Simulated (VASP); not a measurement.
Given:

```xyz
63
Lattice="10.9371 0.0000 0.0000 0.0000 10.9371 0.0000 0.0000 0.0000 10.9371" Properties=species:S:1:pos:R:3 pbc="T T T"
Si     5.4685     0.0000     0.0000
Si     6.8357     1.3671     1.3671
Si     8.2028     2.7343     0.0000
Si     9.5699     4.1014     1.3671
Si     8.2028     0.0000     2.7343
Si     9.5699     1.3671     4.1014
Si     0.0000     0.0000     0.0000
Si     1.3671     1.3671     1.3671
Si     2.7343     2.7343     0.0000
Si     4.1014     4.1014     1.3671
Si     5.4685     5.4685     0.0000
Si     6.8357     6.8357     1.3671
Si     8.2028     8.2028     0.0000
Si     9.5699     9.5699     1.3671
Si     2.7343     0.0000     2.7343
Si     4.1014     1.3671     4.1014
Si     5.4600     2.7005     2.7037
Si     8.1723     5.5040     2.7533
Si     9.5699     6.8357     4.1014
Si     5.4685     0.0000     5.4685
Si     6.8357     1.3671     6.8357
Si     8.1599     2.7094     5.4211
Si     9.5699     4.1014     6.8357
Si     8.2028     0.0000     8.2028
Si     9.5699     1.3671     9.5699
Si     0.0000     5.4685     0.0000
Si     1.3671     6.8357     1.3671
Si     2.7343     8.2028     0.0000
Si     4.1014     9.5699     1.3671
Si     0.0000     2.7343     2.7343
Si     1.3671     4.1014     4.1014
Si     2.7343     5.4685     2.7343
Si     4.1014     6.8357     4.1014
Si     5.4685     8.2028     2.7343
Si     6.8357     9.5699     4.1014
Si     0.0000     0.0000     5.4685
Si     1.3671     1.3671     6.8357
Si     2.7343     2.7343     5.4685
Si     4.1014     4.1014     6.8357
Si     6.8357     6.8357     6.8357
Si     8.2028     8.2028     5.4685
Si     9.5699     9.5699     6.8357
Si     2.7343     0.0000     8.2028
Si     4.1014     1.3671     9.5699
Si     5.4685     2.7343     8.2028
Si     6.8357     4.1014     9.5699
Si     8.2028     5.4685     8.2028
Si     9.5699     6.8357     9.5699
Si     0.0000     8.2028     2.7343
Si     1.3671     9.5699     4.1014
Si     0.0000     5.4685     5.4685
Si     1.3671     6.8357     6.8357
Si     2.7343     8.2028     5.4685
Si     4.1014     9.5699     6.8357
Si     0.0000     2.7343     8.2028
Si     1.3671     4.1014     9.5699
Si     2.7343     5.4685     8.2028
Si     4.1014     6.8357     9.5699
Si     5.4685     8.2028     8.2028
Si     6.8357     9.5699     9.5699
Si     0.0000     8.2028     8.2028
Si     1.3671     9.5699     9.5699
Sb     5.4402     5.4814     5.4334
```
Cell charge +1.

Method: PBE GGA, VASP's PBE PAW potentials (set 64) (plane waves; VASP). Numerical set-up: PREC = Normal, LREAL = Auto, ISYM = 0, NELECT = 252.0, EDIFF = 1E-5, 400 eV cut-off, 1×1×1 Γ-centred mesh, Gaussian smearing of 0.050 eV, potentials Si Sb. Starting moments (MAGMOM): 63*0.0317. The cell's moment is fixed (NUPDOWN = 2): this holds the defect in a triplet state, which need not be its ground state. With an even number of electrons a singlet is also possible and may lie lower, with another geometry.

The cell is charged, with a uniform compensating background. The supercell is sampled at Γ alone, which is coarse: total energies, pressure and levels can be off, energies of defects by several tenths of an eV.

### Question
The ions are relaxed. Predict the relaxed structure.

### Answer

```xyz
63
Lattice="10.9371 0.0000 0.0000 0.0000 10.9371 0.0000 0.0000 0.0000 10.9371" Properties=species:S:1:pos:R:3 pbc="T T T"
Si     5.4610    10.9360    10.9345
Si     6.8319     1.3846     1.3829
Si     8.1914     2.7462     0.0124
Si     9.5492     4.1094     1.3846
Si     8.1916     0.0136     2.7444
Si     9.5501     1.3862     4.1059
Si    10.9313     0.0040     0.0018
Si     1.3467     1.3800     1.3768
Si     2.7239     2.7278     0.0073
Si     4.0902     4.1235     1.3695
Si     5.4648     5.4737     0.0005
Si     6.8154     6.8508     1.3669
Si     8.2079     8.2108     0.0050
Si     9.5604     9.5854     1.3749
Si     2.7237     0.0107     2.7259
Si     4.0891     1.3710     4.1231
Si     5.3911     2.7032     2.7031
Si     8.2194     5.5397     2.7086
Si     9.5651     6.8467     4.1166
Si     5.4636     0.0009     5.4723
Si     6.8151     1.3668     6.8488
Si     8.2193     2.7077     5.5372
Si     9.5632     4.1173     6.8446
Si     8.2074     0.0052     8.2089
Si     9.5589     1.3765     9.5839
Si    10.9347     5.4725    10.9342
Si     1.3464     6.8460     1.3617
Si     2.7274     8.2070     0.0016
Si     4.0890     9.5893     1.3630
Si    10.9192     2.7493     2.7470
Si     1.3579     4.1060     4.1046
Si     2.7045     5.4760     2.7229
Si     4.0811     6.8567     4.0319
Si     5.4608     8.2319     2.7231
Si     6.8314     9.5784     4.1043
Si    10.9343    10.9360     5.4704
Si     1.3457     1.3627     6.8450
Si     2.7035     2.7247     5.4751
Si     4.0815     4.0333     6.8551
Si     6.9020     6.8573     6.8561
Si     8.2120     8.2287     5.4724
Si     9.5733     9.5861     6.8443
Si     2.7276     0.0019     8.2057
Si     4.0888     1.3638     9.5873
Si     5.4611     2.7237     8.2310
Si     6.8317     4.1056     9.5775
Si     8.2122     5.4739     8.2284
Si     9.5735     6.8462     9.5854
Si    10.9288     8.2113     2.7276
Si     1.3742     9.5652     4.0998
Si    10.9284     5.4690     5.4685
Si     1.3581     6.8354     6.8340
Si     2.7431     8.1891     5.4826
Si     4.0966     9.5734     6.8366
Si    10.9267     2.7284     8.2103
Si     1.3736     4.1029     9.5625
Si     2.7441     5.4847     8.1881
Si     4.0968     6.8378     9.5737
Si     5.4499     8.1912     8.1910
Si     6.8369     9.5639     9.5630
Si    10.9347     8.2068     8.2059
Si     1.3637     9.5734     9.5719
Sb     5.8013     5.1331     5.1325
```
Cell charge +1. The cell ends with 2.00 μB, on the first 30 sites 0.01 0.01 0.00 0.01 0.00 0.01 0.00 0.00 0.01 0.00 0.00 0.01 0.01 0.00 0.01 0.00 0.10 0.12 0.00 0.00 0.01 0.12 0.00 0.01 0.00 0.01 0.00 0.00 0.00 0.00 μB.

### Question
How much energy does the relaxation gain?

### Answer
The energy (σ→0) changes by -17.3 meV/atom, in 25 ionic steps.

The cell is a supercell with a defect, built from Si (diamond): Sb_Si-vac_Si, charge +1.
